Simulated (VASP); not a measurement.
Mn (space group Fm-3m): computed properties

The numbers are results of r2SCAN meta-GGA, VASP's PBE PAW potentials (set 64) (plane waves; VASP 6.6.1), not measurements.

```yaml
space_group: Fm-3m (225)
cell: a = b = c = 3.504 Å, α = β = γ = 90.00°
volume_per_atom: 10.75 Å³/atom
band gap (over mesh and band path): none (metal, semimetal or under 0.01 eV)
cell_moment: 0.92 μB
density: 8.49 g/cm³
```

```
Mn
1.0
    0.00000     1.75175     1.75175
    1.75175     0.00000     1.75175
    1.75175     1.75175     0.00000
Mn
1
Cartesian
  1.75175   1.75175   0.00000
```
Starting moments (μB, in the order of the record's atoms Mn): 1.0.

The moments were started parallel, and other spin orders were not tried in this run.

The structure comes from a measured Mn entry (Fm-3m) of the Crystallography Open Database, whose conditions weren't checked. It was relaxed first. Symmetry was kept, so distortions that lower it aren't found.
